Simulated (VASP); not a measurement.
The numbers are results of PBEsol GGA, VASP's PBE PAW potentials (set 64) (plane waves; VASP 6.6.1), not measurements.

VASP input:

**KPOINTS**
```
kpoints
0
gamma
6 6 6
```

POSCAR:
```
K2S
1
   -0.0000000000     3.4701587657     3.4701587657
    3.4701587657    -0.0000000000     3.4701587657
    3.4701587657     3.4701587657     0.0000000000
K S
2 1
Direct
  0.2500000000   0.2500000000   0.2500000000
  0.7500000000   0.7500000000   0.7500000000
  0.0000000000   0.0000000000   0.0000000000
```

### INCAR
```
! general
SYSTEM =K2S
PREC   =Accurate
ENCUT  =500   ! plane-wave cut-off (eV)
LREAL  =.False.   ! projection in real space or not
LASPH  =.True.   ! aspherical one-centre terms

! electronic loop
EDIFF  =1E-6
NELM   =100
ALGO   =Normal   ! blocked Davidson

! smearing
ISMEAR =0   ! Gaussian
SIGMA  =0.05

! functional
GGA    =PS

! ions
IBRION =2   ! conjugate gradients
NSW    =40   ! most ionic steps
ISIF   =3
EDIFFG =-0.02
PSTRESS=50   ! kbar

! output
LWAVE  =.False.
LCHARG =.False.
```

POTCAR, in this order: K_sv S (PBE.64 set). Program: vasp_std.

What VASP printed:

### OSZICAR
```
       N       E                     dE             d eps       ncg     rms          rms(c)
DAV:   1     0.152833175183E+03    0.15283E+03   -0.11152E+04   512   0.129E+03
DAV:   2     0.999206401605E+00   -0.15183E+03   -0.15073E+03   536   0.349E+02
DAV:   3    -0.107399217597E+02   -0.11739E+02   -0.11722E+02   992   0.763E+01
DAV:   4    -0.109854173734E+02   -0.24550E+00   -0.24545E+00   720   0.102E+01
DAV:   5    -0.109948794609E+02   -0.94621E-02   -0.94619E-02   856   0.128E+00    0.675E+00
DAV:   6    -0.973162433014E+01    0.12633E+01   -0.36764E+00   544   0.933E+00    0.615E+00
DAV:   7    -0.964929445517E+01    0.82330E-01   -0.10860E+00   640   0.435E+00    0.447E+00
DAV:   8    -0.966933498871E+01   -0.20041E-01   -0.31004E-01   544   0.292E+00    0.105E+00
DAV:   9    -0.965290131777E+01    0.16434E-01   -0.10604E-01   608   0.134E+00    0.319E-01
DAV:  10    -0.965570824671E+01   -0.28069E-02   -0.72057E-03   552   0.447E-01    0.122E-01
DAV:  11    -0.965591685011E+01   -0.20860E-03   -0.61442E-04   776   0.109E-01    0.104E-01
DAV:  12    -0.965606543849E+01   -0.14859E-03   -0.34480E-04   544   0.934E-02    0.484E-02
DAV:  13    -0.965606494743E+01    0.49107E-06   -0.80168E-06   824   0.178E-02
   1 F= -.70478856E+01 E0= -.70478856E+01  d E =-.704789E+01
```

OUTCAR:
```
------------------------ aborting loop because EDIFF is reached ----------------------------------------
  FORCE on cell =-STRESS in cart. coord.  units (eV):
  Direction    XX          YY          ZZ          XY          YZ          ZX
  --------------------------------------------------------------------------------------
  Total        2.5661314      2.5661314      2.5661314      0.0000000      0.0000000      0.0000000
  in kB       49.1939205     49.1939205     49.1939205      0.0000000      0.0000000      0.0000000
  external PRESSURE =      -0.8060795 kB  Pullay stress =      50.0000000 kB
  volume of cell :       83.58
      direct lattice vectors                 reciprocal lattice vectors
     0.000000000  3.470158766  3.470158766    -0.144085627  0.144085627  0.144085627
     3.470158766  0.000000000  3.470158766     0.144085627 -0.144085627  0.144085627
     3.470158766  3.470158766  0.000000000     0.144085627  0.144085627 -0.144085627
  FREE ENERGIE OF THE ION-ELECTRON SYSTEM (eV)
  ---------------------------------------------------
  free  energy   TOTEN  =        -9.6560649474 eV

  energy  without entropy=       -9.6560649474  energy(sigma->0) =       -9.65606495
  enthalpy is  TOTEN    =        -7.0478855951 eV   P V=        2.6081793523

 reached required accuracy - stopping structural energy minimisation
```
(Selected blocks of OUTCAR.)

OUTCAR:
```
 val. band max:        0.3217269752   @ k =   0.5000   0.5000   0.0000

 cond. band min:       3.0714501005   @ k =   0.0000   0.0000   0.0000


 Fermi energy:         0.5548601257

 k-point     1 :       0.0000    0.0000    0.0000
  band No.  band energies     occupation
      1     -28.4340      2.00000
      2     -28.2538      2.00000
      3     -12.1711      2.00000
      4     -12.1711      2.00000
      5     -12.1711      2.00000
      6     -11.7617      2.00000
      7     -11.7617      2.00000
      8     -11.7617      2.00000
      9      -9.4845      2.00000
     10      -0.1241      2.00000
     11      -0.1241      2.00000
     12      -0.1241      2.00000
     13       3.0715      0.00000
     14       5.6566      0.00000
     15       5.6566      0.00000
     16       8.4260      0.00000

 k-point     2 :       0.1667    0.0000    0.0000
  band No.  band energies     occupation
      1     -28.4212      2.00000
      2     -28.2652      2.00000
      3     -12.1691      2.00000
      4     -12.1489      2.00000
      5     -12.1489      2.00000
      6     -11.8705      2.00000
      7     -11.7942      2.00000
      8     -11.7942      2.00000
      9      -9.3521      2.00000
     10      -0.2842      2.00000
     11      -0.0607      2.00000
     12      -0.0607      2.00000
     13       3.7007      0.00000
     14       5.7556      0.00000
     15       5.7556      0.00000
     16       7.7103      0.00000

 k-point     3 :       0.3333    0.0000    0.0000
  band No.  band energies     occupation
      1     -28.3868      2.00000
      2     -28.2968      2.00000
      3     -12.2106      2.00000
      4     -12.0846      2.00000
      5     -12.0846      2.00000
      6     -12.0088      2.00000
      7     -11.8790      2.00000
      8     -11.8790      2.00000
      9      -9.1265      2.00000
     10      -0.4225      2.00000
     11       0.0700      2.00000
     12       0.0700      2.00000
     13       4.7497      0.00000
...
```

The compound is K2S in the antifluorite structure. It was relaxed first under an external pressure of 5 GPa.
